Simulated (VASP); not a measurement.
Method: LDA (Ceperley-Alder, Perdew-Zunger) with spin-orbit coupling, VASP's LDA PAW potentials (set 64) (plane waves; VASP).

The input files of a VASP run:

### POSCAR
```
SnS2
1
    1.8155862773    -3.1446879496     0.0000000000
    1.8155862773     3.1446879496    -0.0000000000
    0.0000000000     0.0000000000     5.7099782811
Sn S
1 2
Direct
  0.0000000000   1.0000000000   0.0000000000
  0.3333330000   0.6666670000   0.2570227284
  0.6666670000   0.3333330000   0.7429772716
```

**KPOINTS**
```
Automatic
0
G
6 6 4
0 0 0
```

### INCAR
```
# general
SYSTEM     = SnS2
PREC       = Accurate
ENCUT      = 400   # plane-wave cut-off (eV)
LREAL      = .False.   # projection in real space or not
LASPH      = .True.

# electronic loop
EDIFF      = 1E-6   # SCF stop (eV)
NELM       = 100   # most electronic steps
ALGO       = Normal   # blocked Davidson
LMAXMIX    = 4

# smearing
ISMEAR     = 0   # Gaussian
SIGMA      = 0.05   # width (eV)

# functional
GGA_COMPAT = .False.

# spin
MAGMOM     = 0 0 0 0 0 0 0 0 0
LSORBIT    = .True.

# output
LWAVE      = .False.
LCHARG     = .False.
```

**KPOINTS_OPT**
```
k-points along high-symmetry lines
5
Line-mode
Reciprocal
  0.000000   0.000000   0.000000 ! GAMMA
  0.500000  -0.000000   0.000000 ! M

  0.500000  -0.000000   0.000000 ! M
  0.333333   0.333333   0.000000 ! K

  0.333333   0.333333   0.000000 ! K
  0.000000   0.000000   0.000000 ! GAMMA

  0.000000   0.000000   0.000000 ! GAMMA
  0.000000   0.000000   0.500000 ! A

  0.000000   0.000000   0.500000 ! A
  0.500000  -0.000000   0.500000 ! L

  0.500000  -0.000000   0.500000 ! L
  0.333333   0.333333   0.500000 ! H

  0.333333   0.333333   0.500000 ! H
  0.000000   0.000000   0.500000 ! A

  0.500000  -0.000000   0.500000 ! L
  0.500000  -0.000000   0.000000 ! M

  0.333333   0.333333   0.500000 ! H
  0.333333   0.333333   0.000000 ! K
```

POTCAR, in this order: Sn_d S (LDA.64 set). Program: vasp_ncl.

The resulting files:

File OSZICAR:
```
       N       E                     dE             d eps       ncg     rms          rms(c)
DAV:   1     0.236615242362E+03    0.23662E+03   -0.10329E+04  1720   0.162E+03
DAV:   2     0.224317196229E+02   -0.21418E+03   -0.20614E+03  1696   0.454E+02
DAV:   3    -0.136247158916E+02   -0.36056E+02   -0.34956E+02  1956   0.165E+02
DAV:   4    -0.155661241887E+02   -0.19414E+01   -0.19265E+01  2036   0.414E+01
DAV:   5    -0.156302309612E+02   -0.64107E-01   -0.64049E-01  2496   0.768E+00    0.893E+00
DAV:   6    -0.151614601122E+02    0.46877E+00   -0.77617E-01  2286   0.121E+01    0.614E+00
DAV:   7    -0.151186533038E+02    0.42807E-01   -0.28608E-01  2184   0.371E+00    0.193E+00
DAV:   8    -0.151138130314E+02    0.48403E-02   -0.24186E-02  2248   0.175E+00    0.940E-01
DAV:   9    -0.151133768247E+02    0.43621E-03   -0.19721E-03  2202   0.359E-01    0.269E-01
DAV:  10    -0.151132762966E+02    0.10053E-03   -0.39850E-04  2316   0.208E-01    0.107E-01
DAV:  11    -0.151132786324E+02   -0.23358E-05   -0.12253E-04  2002   0.809E-02    0.447E-02
DAV:  12    -0.151132787839E+02   -0.15152E-06   -0.79320E-06  1796   0.252E-02
   1 F= -.15113279E+02 E0= -.15113279E+02  d E =-.408671E-13  mag=    -0.0000     0.0000    -0.0000
       N       E                     dE             ncg
       N       E                     dE             ncg
```

File OUTCAR:
```
------------------------ aborting loop because EDIFF is reached ----------------------------------------
  FORCE on cell =-STRESS in cart. coord.  units (eV):
  Direction    XX          YY          ZZ          XY          YZ          ZX
  --------------------------------------------------------------------------------------
  Total        0.0125203      0.0125203     -0.0581246      0.0000000      0.0000000      0.0000000
  in kB        0.3076570      0.3076570     -1.4282738      0.0000000      0.0000000      0.0000000
  external PRESSURE =      -0.2709866 kB  Pullay stress =       0.0000000 kB
  volume of cell :       65.20
      direct lattice vectors                 reciprocal lattice vectors
     1.815586277 -3.144687950  0.000000000     0.275393137 -0.158998288  0.000000000
     1.815586277  3.144687950  0.000000000     0.275393137  0.158998288  0.000000000
     0.000000000  0.000000000  5.709978281     0.000000000  0.000000000  0.175132015
  FREE ENERGIE OF THE ION-ELECTRON SYSTEM (eV)
  ---------------------------------------------------
  free  energy   TOTEN  =       -15.1132787839 eV

  energy  without entropy=      -15.1132787839  energy(sigma->0) =      -15.11327878

 Ion:    1  E_soc:     -0.0919326

 Ion:    2  E_soc:     -0.0023032

 Ion:    3  E_soc:     -0.0023032
```
(Selected blocks of OUTCAR.)

The compound is SnS2 in the 1T layered structure. It was relaxed first.
